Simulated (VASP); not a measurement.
Computed with PBEsol GGA, VASP's PBE PAW potentials (set 64) (plane waves; VASP).

VASP input:

### KPOINTS
```
kpoints
0
Gamma
 10 10 3
0 0 0
```

### INCAR
```
SYSTEM = Ga3InAs4
PREC = Accurate
ENCUT = 400
EDIFF = 1E-7
NELM = 100
ALGO = Normal
LREAL = .FALSE.
LASPH = .TRUE.
ISMEAR = -5
GGA = PS
LMAXMIX = 4
LWAVE = .FALSE.
LCHARG = .TRUE.
LORBIT = 11
NEDOS = 601
ISIF = 2
LEFG = .TRUE.
```

**POSCAR**
```
Ga3InAs4
1
    0.0000000000     2.8817350296     2.8817350296
    2.8817350296     0.0000000000     2.8817350296
   11.5558864233    11.5558864233    -0.0289463047
In As Ga
1 4 3
Direct
  0.0024770519   0.0024770519   0.9981422111
  0.2337295172   0.2337295172   0.0747028621
  0.2450731592   0.2450731592   0.3161951306
  0.2545690973   0.2545690973   0.5590731771
  0.2645585430   0.2645585430   0.8015810927
  0.9900040570   0.9900040570   0.2574969572
  0.9999188528   0.9999188528   0.5000608605
  0.0096697217   0.0096697217   0.7427477087
```

POTCAR, in this order: In_d As Ga_d (PBE.64 set). Program: vasp_std.

What VASP printed:

**OSZICAR**
```
       N       E                     dE             d eps       ncg     rms          rms(c)
DAV:   1     0.586732916503E+03    0.58673E+03   -0.28188E+04  6880   0.189E+03
DAV:   2     0.573912138701E+02   -0.52934E+03   -0.51824E+03  7197   0.499E+02
DAV:   3    -0.309483431281E+02   -0.88340E+02   -0.86018E+02  7811   0.175E+02
DAV:   4    -0.363027861540E+02   -0.53544E+01   -0.53189E+01  8425   0.428E+01
DAV:   5    -0.364845998915E+02   -0.18181E+00   -0.18154E+00 10237   0.807E+00    0.688E+00
DAV:   6    -0.357037186744E+02    0.78088E+00   -0.15109E+00  9198   0.145E+01    0.380E+00
DAV:   7    -0.355914919416E+02    0.11223E+00   -0.83306E-01  9509   0.483E+00    0.985E-01
DAV:   8    -0.355834992017E+02    0.79927E-02   -0.13768E-01  8543   0.382E+00    0.447E-01
DAV:   9    -0.355839624687E+02   -0.46327E-03   -0.10393E-02  8285   0.154E+00    0.174E-01
DAV:  10    -0.355843245286E+02   -0.36206E-03   -0.19637E-03  8538   0.648E-01    0.952E-02
DAV:  11    -0.355844631345E+02   -0.13861E-03   -0.52716E-04  7685   0.433E-01    0.266E-02
DAV:  12    -0.355844794471E+02   -0.16313E-04   -0.17783E-04  8680   0.161E-01    0.116E-02
DAV:  13    -0.355844819748E+02   -0.25277E-05   -0.48206E-05  8157   0.868E-02    0.676E-03
DAV:  14    -0.355844832143E+02   -0.12395E-05   -0.10273E-05  7585   0.536E-02    0.503E-03
DAV:  15    -0.355844838159E+02   -0.60155E-06   -0.60181E-06 10712   0.174E-02    0.164E-03
DAV:  16    -0.355844837668E+02    0.49120E-07   -0.20160E-07  5056   0.390E-03
   1 F= -.35584484E+02 E0= -.35584484E+02  d E =0.000000E+00
```

### OUTCAR
```
------------------------ aborting loop because EDIFF is reached ----------------------------------------
  FORCE on cell =-STRESS in cart. coord.  units (eV):
  Direction    XX          YY          ZZ          XY          YZ          ZX
  --------------------------------------------------------------------------------------
  Total       -0.0169708     -0.0169708     -0.0169708     -0.0051898      0.0051898      0.0051898
  in kB       -0.1414906     -0.1414906     -0.1414906     -0.0432689      0.0432689      0.0432689
  external PRESSURE =      -0.1414906 kB  Pullay stress =       0.0000000 kB
  volume of cell :      192.17
      direct lattice vectors                 reciprocal lattice vectors
     0.000000000  2.881735030  2.881735030    -0.173289547  0.173723620  0.173289547
     2.881735030  0.000000000  2.881735030     0.173723620 -0.173289547  0.173289547
    11.555886423 11.555886423 -0.028946305     0.043213869  0.043213869 -0.043213869
 POSITION                                       TOTAL-FORCE (eV/Angst)
 -----------------------------------------------------------------------------------
     11.54156     11.54156     -0.01462         0.005594      0.005594     -0.005594
      1.53680      1.53680      1.34493         0.004784      0.004784     -0.004784
      4.36015      4.36015      1.40332         0.007312      0.007312     -0.007312
      7.19419      7.19419      1.45102        -0.001595     -0.001595      0.001595
     10.02537     10.02537      1.50157         0.004126      0.004126     -0.004126
      5.82853      5.82853      5.69841        -0.005968     -0.005968      0.005968
      8.66015      8.66015      5.74853        -0.008459     -0.008459      0.008459
      8.61097      8.61097      0.03423        -0.005793     -0.005793      0.005793
 -----------------------------------------------------------------------------------
    total drift:                                0.000031      0.000031     -0.000015
  FREE ENERGIE OF THE ION-ELECTRON SYSTEM (eV)
  ---------------------------------------------------
  free  energy   TOTEN  =       -35.5844837668 eV

  energy  without entropy=      -35.5844837668  energy(sigma->0) =      -35.58448377

 total charge

# of ion       s       p       d       tot
------------------------------------------
    1        0.852   0.793   9.894  11.540
    2        1.217   1.606   0.028   2.852
    3        1.218   1.564   0.029   2.810
    4        1.217   1.565   0.029   2.811
    5        1.218   1.557   0.027   2.802
    6        0.885   0.767   9.990  11.642
    7        0.885   0.771   9.988  11.644
    8        0.885   0.768   9.990  11.643
--------------------------------------------------
tot          8.378   9.391  39.975  57.743

 Electric field gradients after diagonalization (V/A^2)
 (convention: |V_zz| > |V_xx| > |V_yy|)
----------------------------------------------------------------------
 ion       V_xx      V_yy      V_zz     asymmetry (V_yy - V_xx)/ V_zz
----------------------------------------------------------------------
   1      -6.993    -6.988    13.981       0.000
   2     -23.201   -23.200    46.401       0.000
   3       7.387     7.386   -14.773       0.000
   4       7.997     7.997   -15.994       0.000
   5       2.182     2.181    -4.363       0.000
   6       0.783     0.769    -1.551       0.009
   7       3.875     3.874    -7.749       0.000
   8       4.295     4.281    -8.576       0.002
```
(Selected blocks of OUTCAR.)

File OUTCAR:
```
 val. band max:        4.0675154664   @ k =   0.0000   0.0000   0.0000

 cond. band min:       4.0675157402   @ k =   0.0000   0.0000   0.0000


 Fermi energy:         4.0684971671

 k-point     1 :       0.0000    0.0000    0.0000
  band No.  band energies     occupation
      1     -10.9544      2.00000
      2     -10.9336      2.00000
      3     -10.8964      2.00000
      4     -10.8878      2.00000
      5     -10.8878      2.00000
      6     -10.8748      2.00000
      7     -10.8748      2.00000
      8     -10.8639      2.00000
      9     -10.8639      2.00000
     10     -10.8226      2.00000
     11     -10.8226      2.00000
     12     -10.8127      2.00000
     13     -10.8127      2.00000
     14     -10.8028      2.00000
     15     -10.8028      2.00000
     16     -10.4108      2.00000
     17     -10.3384      2.00000
     18     -10.3384      2.00000
     19     -10.2064      2.00000
     20     -10.2064      2.00000
     21      -8.5920      2.00000
     22      -7.9788      2.00000
     23      -7.7868      2.00000
     24      -6.8690      2.00000
     25      -2.5381      2.00000
     26      -0.2449      2.00000
     27      -0.1035      2.00000
     28       2.7108      2.00000
     29       2.7108      2.00000
     30       3.0944      2.00000
     31       3.0944      2.00000
     32       3.3955      2.00000
     33       3.3955      2.00000
     34       3.8117      2.00000
     35       3.9799      2.00000
     36       4.0675      2.00000
     37       4.0675      0.00000
     38       4.5948      0.00000
     39       4.9038      0.00000
     40       5.7914      0.00000
     41       7.5793      0.00000
     42       7.5793      0.00000
     43       7.6251      0.00000

 k-point     2 :       0.1000    0.0000   -0.0000
  band No.  band energies     occupation
      1     -10.9555      2.00000
      2     -10.9358      2.00000
      3     -10.9017      2.00000
      4     -10.8887      2.00000
      5     -10.8854      2.00000
...
```

The filled and empty bands touch at Γ here, so PBEsol gives no gap. Real (Ga,In)As alloys are semiconductors, whose gaps such functionals underestimate. Unless said otherwise, spin-orbit coupling is left out, though it shifts the bands of the heavy elements here.

The structure was generated: Ga3InAs4 was put into an ordered model structure (R3m), which need not be its known phase. It was relaxed first.
